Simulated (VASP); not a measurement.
# ThBr4 (I4_1/amd) in VASP: single point with PBEsol

Aim: the single point of ThBr4 with PBEsol.

Everything below comes from runs of VASP 6.6.1. Logs are shortened: lines on timing, memory, paths and dates and some standing lists are left out, and cuts for length are marked.

**1. The cell of the first run**

The structure is tetragonal, space group I4_1/amd (No. 141). Conventional cell: a = 9.004 Å, b = 9.004 Å, c = 8.489 Å, α = 90.00°, β = 90.00°, γ = 90.00°. Th (site symmetry -4m2) has 8 Br at 2.88 to 3.12 Å within 3.8 Å. Br (site symmetry m) has 2 Th at 2.88 to 3.12 Å and 10 Br at 3.33 to 4.14 Å within 4.2 Å.

**2. Single point, PBEsol (34.42 Å³/atom)**

INCAR

```
PREC = Accurate ; ENCUT = 520
EDIFF = 1E-6 ; ISMEAR = 0
SIGMA = 0.05 ; LREAL = F
LASPH = T ; NELM = 100
ALGO = Normal ; ISIF = 2
LWAVE = F ; LCHARG = F
GGA = PS ; NBANDS = 51
```

KPOINTS

```
Automatic mesh
0
Gamma
  4 4 4
```

POSCAR

```
ThBr4
1.0
   -4.5022234997      4.5022234997      4.2446372662
    4.5022234997     -4.5022234997      4.2446372662
    4.5022234997      4.5022234997     -4.2446372662
Th Br
2 8
Direct
    0.0000000000      0.0000000000      0.0000000000
    0.7500000000      0.2500000000      0.5000000000
    0.2539507260      0.9388537747      0.3150969513
    0.6237568234      0.9388537747      0.6849030487
    0.6888537747      0.8737568234      0.1849030487
    0.6888537747      0.5039507260      0.8150969513
    0.1262431766      0.3111462253      0.8150969513
    0.4960492740      0.3111462253      0.1849030487
    0.0611462253      0.3762431766      0.3150969513
    0.0611462253      0.7460492740      0.6849030487
```

Potentials or basis: VASP PAW PBE potentials, release 64 (Th, Br).

The run is started by

```sh
cat potpaw_PBE.64/Th/POTCAR potpaw_PBE.64/Br/POTCAR > POTCAR
mpirun -np 1 vasp_std > vasp.out
```

OUTCAR:

```text
PREC = Accurate
   ENCUT = 520
   EDIFF = 1E-6
   ISMEAR = 0
   LREAL = F
   LASPH = T
   NELM = 100
   ISIF = 2
   GGA = PS

 ion  position               nearest neighbor table
   1  0.000  0.000  0.000-   3 2.88   4 2.88   9 2.88  10 2.88   7 3.12   8 3.12   5 3.12   6 3.12

   2  0.750  0.250  0.500-   5 2.88   6 2.88   7 2.88   8 2.88   3 3.12   4 3.12   9 3.12  10 3.12

   3  0.254  0.939  0.315-   1 2.88   2 3.12
   4  0.624  0.939  0.685-   1 2.88   2 3.12
   5  0.689  0.874  0.185-   2 2.88   1 3.12
   6  0.689  0.504  0.815-   2 2.88   1 3.12
   7  0.126  0.311  0.815-   2 2.88   1 3.12
   8  0.496  0.311  0.185-   2 2.88   1 3.12
   9  0.061  0.376  0.315-   1 2.88   2 3.12
  10  0.061  0.746  0.685-   1 2.88   2 3.12

  LATTYP: Found a body centered tetragonal cell.
 ALAT       =     9.0044469994
 C/A-ratio  =     0.9427868844

  Lattice vectors:

 A1 = (  -4.5022234997,   4.5022234997,   4.2446372662)
 A2 = (   4.5022234997,  -4.5022234997,   4.2446372662)
 A3 = (   4.5022234997,   4.5022234997,  -4.2446372662)

Analysis of symmetry for initial positions (statically):
=====================================================================
 Subroutine PRICEL returns:
 Original cell was already a primitive cell.

 Routine SETGRP: Setting up the symmetry group for a
 body centered tetragonal supercell.

 Subroutine GETGRP returns: Found 16 space group operations
 (whereof  8 operations were pure point group operations)
 out of a pool of 16 trial point group operations.

The static configuration has the point symmetry D_2d.
 The point group associated with its full space group is D_4h.

Analysis of symmetry for dynamics (positions and initial velocities):
=====================================================================
 Subroutine PRICEL returns:
 Original cell was already a primitive cell.

 Routine SETGRP: Setting up the symmetry group for a
 body centered tetragonal supercell.

 Subroutine GETGRP returns: Found 16 space group operations
 (whereof  8 operations were pure point group operations)
 out of a pool of 16 trial point group operations.

The dynamic configuration has the point symmetry D_2d.
 The point group associated with its full space group is D_4h.

 Subroutine INISYM returns: Found 16 space group operations
 (whereof  8 operations are pure point group operations),
 and found     1 'primitive' translations

----------------------------------------------------------------------------------------

                                     Primitive cell

  volume of cell :     344.1555

  direct lattice vectors                    reciprocal lattice vectors
    -4.502223500  4.502223500  4.244637266     0.000000000  0.111056237  0.117795696
     4.502223500 -4.502223500  4.244637266     0.111056237  0.000000000  0.117795696
     4.502223500  4.502223500 -4.244637266     0.111056237  0.111056237  0.000000000

  length of vectors
     7.652253159  7.652253159  7.652253159     0.161892908  0.161892908  0.157057237

  position of ions in fractional coordinates (direct lattice)
     0.000000000  0.000000000  0.000000000
     0.750000000  0.250000000  0.500000000
     0.253950726  0.938853775  0.315096951
     0.623756823  0.938853775  0.684903049
     0.688853775  0.873756823  0.184903049
     0.688853775  0.503950726  0.815096951
     0.126243177  0.311146225  0.815096951
     0.496049274  0.311146225  0.184903049
     0.061146225  0.376243177  0.315096951
     0.061146225  0.746049274  0.684903049

  ion indices of the primitive-cell ions
   primitive index   ion index
                 1           1
                 2           2
                 3           3
                 4           4
                 5           5
                 6           6
                 7           7
                 8           8
                 9           9
                10          10

----------------------------------------------------------------------------------------

 KPOINTS: Automatic mesh

Automatic generation of k-mesh.
 Grid dimensions read from file:
 generate k-points for:    4    4    4

 Generating k-lattice:

  Cartesian coordinates                     Fractional coordinates (reciprocal lattice)
     0.000000000  0.027764059  0.029448924     0.250000000 -0.000000000  0.000000000
     0.027764059  0.000000000  0.029448924    -0.000000000  0.250000000  0.000000000
     0.027764059  0.027764059  0.000000000     0.000000000  0.000000000  0.250000000

  Length of vectors
     0.040473227  0.040473227  0.039264309

  Shift w.r.t. Gamma in fractional coordinates (k-lattice)
     0.000000000  0.000000000  0.000000000

 Subroutine IBZKPT returns following result:
 ===========================================

 Found     13 irreducible k-points:

 Following reciprocal coordinates:
            Coordinates               Weight
  0.000000  0.000000  0.000000      1.000000
  0.250000 -0.000000  0.000000      8.000000
  0.500000 -0.000000  0.000000      4.000000
  0.250000  0.250000  0.000000      8.000000
  0.500000  0.250000  0.000000     16.000000
 -0.250000  0.250000  0.000000      4.000000
  0.500000  0.500000  0.000000      2.000000
  0.250000  0.250000  0.250000      2.000000
 -0.250000  0.250000  0.250000      4.000000
  0.500000  0.500000  0.250000      4.000000
 -0.250000  0.500000  0.250000      8.000000
 -0.250000 -0.250000  0.250000      2.000000
  0.500000  0.500000  0.500000      1.000000
   k-points           NKPTS =     13   k-points in BZ     NKDIM =     13   number of bands    NBANDS=     51
   number of dos      NEDOS =    301   number of ions     NIONS =     10
   total plane-waves  NPLWV = 216000
   dimension x,y,z NGX =    60 NGY =   60 NGZ =   60
   dimension x,y,z NGXF=   120 NGYF=  120 NGZF=  120
   ions per type =               2   8
   NGX,Y,Z   is equivalent  to a cutoff of  13.04, 13.04, 13.04 a.u.
   NGXF,Y,Z  is equivalent  to a cutoff of  26.07, 26.07, 26.07 a.u.
 SYSTEM =  unknown system
   PREC   = accura    normal or accurate (medium, high low for compatibility)
   ISTART =      0    job   : 0-new  1-cont  2-samecut
   ICHARG =      2    charge: 1-file 2-atom 10-const
   ISPIN  =      1    spin polarized calculation?
   LNONCOLLINEAR =      F non collinear calculations
   LSORBIT =      F    spin-orbit coupling
   LASPH  =      T    aspherical Exc in radial PAW
   ENCUT  =  520.0 eV  38.22 Ry    6.18 a.u.  14.23 14.23 14.23*2*pi/ulx,y,z
   NELM   =    100;   NELMIN=  2; NELMDL= -5     # of ELM steps
   EDIFF  = 0.1E-05   stopping-criterion for ELM
   LREAL  =      F    real-space projection
   EDIFFG = 0.1E-04   stopping-criterion for IOM
   NSW    =      0    number of steps for IOM
   IBRION =     -1    ionic relax: 0-MD 1-quasi-New 2-CG
   NFREE  =      0    steps in history (QN), initial steepest desc. (CG)
   ISIF   =      2    stress and relaxation
   ISYM   =      2    0-nonsym 1-usesym 2-fastsym
   POTIM  = 0.5000    time-step for ionic-motion
   TEBEG  =    0.0;   TEEND  =   0.0 temperature during run
   PSTRESS=    0.0 pullay stress
   NELECT =      80.0000    total number of electrons
   NUPDOWN=      -1.0000    fix difference up-down
   EMIN   =  10.00;   EMAX   =-10.00  energy-range for DOS
   EFERMI =   0.00;   METHOD = LEGACY
   ISMEAR =     0;   SIGMA  =   0.05  broadening in eV -4-tet -1-fermi 0-gaus
   EFERMI_NEDOS =   21; number of points for ismear=-14 and -15
   IALGO  =     38    algorithm
   IMIX   =      4    mixing-type and parameters
     AMIX     =   0.40;   BMIX     =  1.00
     AMIX_MAG =   1.60;   BMIX_MAG =  1.00
  volume/ion in A,a.u.               =      34.42       232.25
  Fermi-wavevector in a.u.,A,eV,Ry     =   1.006592  1.902182 13.785783  1.013226
  Thomas-Fermi vector in A             =   2.139344
   LORBIT       =      0    0 simple, 1 ext, 2 COOP (PROOUT), +10 PAW based schemes
   GGA     = PS    functional components
   LHFCALC =     F    Hartree Fock is set to
   AEXX    =    0.0000 exact exchange contribution
   IVDW    =     0    specifies the selected vdW correction
   LEPSILON=     F    determine dielectric tensor
   LRPA    =     F    only Hartree local field effects (RPA)
 non-spin polarized calculation
 Gauss-broadening in eV      SIGMA  =   0.05
  energy-cutoff  :      520.00
  volume of cell :      344.16
 maximum number of plane-waves:      9315
 NGX is ok and might be reduce to    60
   NGX = 29   NGY = 29   NGZ = 29

 number of electron      79.9999991 magnetization

 Free energy of the ion-electron system (eV)
  ---------------------------------------------------
  ext. energy  EPLUGINS =         0.00000000
  ---------------------------------------------------
  free energy    TOTEN  =       -48.05321369 eV

  energy without entropy =      -48.05321369  energy(sigma->0) =      -48.05321369

 E-fermi :   0.6966     XC(G=0):  -8.3944

 val. band max:        0.4846770873   @ k =   0.0000   0.0000   0.0000
 cond. band min:       3.5559985563   @ k =  -0.2500   0.2500   0.0000
 fundamental gap:      3.0713214690
 Fermi energy:         0.6966419040

 k-point     1 :       0.0000    0.0000    0.0000
  band No.  band energies     occupation
      1     -38.2761      2.00000
      2     -38.2733      2.00000
      3     -16.5462      2.00000
      4     -16.5462      2.00000
      5     -16.3433      2.00000
      6     -16.2867      2.00000
[... 43 lines left out ...]
     50       3.9492      0.00000
     51       3.9546      0.00000

 k-point     2 :       0.2500   -0.0000    0.0000
  band No.  band energies     occupation
      1     -38.2758      2.00000
      2     -38.2736      2.00000
      3     -16.5483      2.00000
      4     -16.5309      2.00000
      5     -16.3731      2.00000
      6     -16.3134      2.00000
[... 586 lines left out ...]
 k-point    13 :       0.5000    0.5000    0.5000
  band No.  band energies     occupation
      1     -38.2747      2.00000
      2     -38.2747      2.00000
      3     -16.5549      2.00000
      4     -16.5549      2.00000
      5     -16.3026      2.00000
      6     -16.3026      2.00000
[... 43 lines left out ...]
     50       3.8907      0.00000
     51       4.1567      0.00000

------------------------ aborting loop because EDIFF is reached ----------------------------------------

  FORCE on cell =-STRESS in cart. coord.  units (eV):
  Direction    XX          YY          ZZ          XY          YZ          ZX
  --------------------------------------------------------------------------------------
  -------------------------------------------------------------------------------------
  Total       -3.7129446     -3.7129446     -3.9648003      0.0000000      0.0000000      0.0000000
  in kB      -17.2851989    -17.2851989    -18.4576849      0.0000000      0.0000000      0.0000000
  external PRESSURE =     -17.6760276 kB  Pullay stress =       0.0000000 kB

 VOLUME and BASIS-vectors are now :
 -----------------------------------------------------------------------------
  energy-cutoff  :      520.00
  volume of cell :      344.16
      direct lattice vectors                 reciprocal lattice vectors
    -4.502223500  4.502223500  4.244637266     0.000000000  0.111056237  0.117795696
     4.502223500 -4.502223500  4.244637266     0.111056237  0.000000000  0.117795696
     4.502223500  4.502223500 -4.244637266     0.111056237  0.111056237  0.000000000

 POSITION                                       TOTAL-FORCE (eV/Angst)
 -----------------------------------------------------------------------------------
      0.00000      0.00000      0.00000        -0.000000      0.000000      0.000000
      0.00000      4.50222      2.12232        -0.000000      0.000000      0.000000
      4.50222     -1.66495      3.72555        -0.000000      0.013076     -0.001029
      4.50222      1.66495      3.72555        -0.000000     -0.013076     -0.001029
      1.66495     -0.00000      5.84787        -0.013076      0.000000     -0.001029
      2.83727      4.50222      1.60323         0.013076     -0.000000     -0.001029
      4.50222      2.83727     -1.60323        -0.000000      0.013076      0.001029
     -0.00000      1.66495      2.64141        -0.000000     -0.013076      0.001029
      2.83727      0.00000      0.51909         0.013076     -0.000000      0.001029
      6.16717      0.00000      0.51909        -0.013076      0.000000      0.001029
 -----------------------------------------------------------------------------------
    total drift:                               -0.000000     -0.000000      0.000000

  FREE ENERGIE OF THE ION-ELECTRON SYSTEM (eV)
  ---------------------------------------------------
  free  energy   TOTEN  =       -48.0532136858 eV

  energy  without entropy=      -48.0532136858  energy(sigma->0) =      -48.05321369
```

Wall time 4.2 min (1 thread of AMD EPYC 9R45 (Zen 5), shared host); peak memory 0.57 GiB.

What came out:

```yaml
Free_energy: -48.0532 eV
Pressure: -1.8 GPa
Largest_force: 0.013 eV/Å
Band_gap_on_the_k_mesh: 3.07 eV (least direct gap 3.08 eV)
```

Forces in eV/Å, atoms in the order of the input:
```
Th   0.000  0.000  0.000
Th   0.000  0.000  0.000
Br   0.000  0.013 -0.001
Br   0.000 -0.013 -0.001
Br  -0.013  0.000 -0.001
Br   0.013  0.000 -0.001
Br   0.000  0.013  0.001
Br   0.000 -0.013  0.001
Br   0.013  0.000  0.001
Br  -0.013  0.000  0.001
```

Caveat: the PAW data sets were made with another functional, which shifts forces and pressure a little; spin-orbit coupling is left out, which moves the levels of the heavy elements.
